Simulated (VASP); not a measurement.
VASP runs on Nb (bcc) share one base input (PBE GGA, plane waves, VASP's PBE PAW potentials (set 64)) and change the settings named in each case.

POSCAR:
```
Nb
1
   -1.6500000000     1.6500000000     1.6500000000
    1.6500000000    -1.6500000000     1.6500000000
    1.6500000000     1.6500000000    -1.6500000000
Nb
1
Direct
  0.0000000000   0.0000000000   0.0000000000
```

### INCAR
```
SYSTEM = Nb
PREC = Accurate
ENCUT = 550
EDIFF = 1E-7
NELM = 100
ALGO = Normal
LREAL = .FALSE.
LASPH = .TRUE.
ISMEAR = 1
SIGMA = 0.1
GGA = PE
LMAXMIX = 4
LWAVE = .FALSE.
LCHARG = .FALSE.
ISIF = 2
```

### KPOINTS
```
Automatic mesh
0
Gamma
13 13 13
0 0 0
```

POTCAR, in this order: Nb_sv (PBE.64 set). Program: vasp_std.

```
change                     electronic steps
-------------------------  ----------------
base run                                 14
NBANDS = 8, NEDOS = 601                  14
NBANDS = 9, NEDOS = 601                  14
NBANDS = 11, NEDOS = 601                 14
NBANDS = 15, NEDOS = 601                 14
NBANDS = 23, NEDOS = 601                 14
NBANDS = 39, NEDOS = 601                 13
NBANDS = 71, NEDOS = 601                 13
NBANDS = 135, NEDOS = 601                13
```

The crystal is elemental Nb in the bcc structure. The cell was not relaxed at this level.
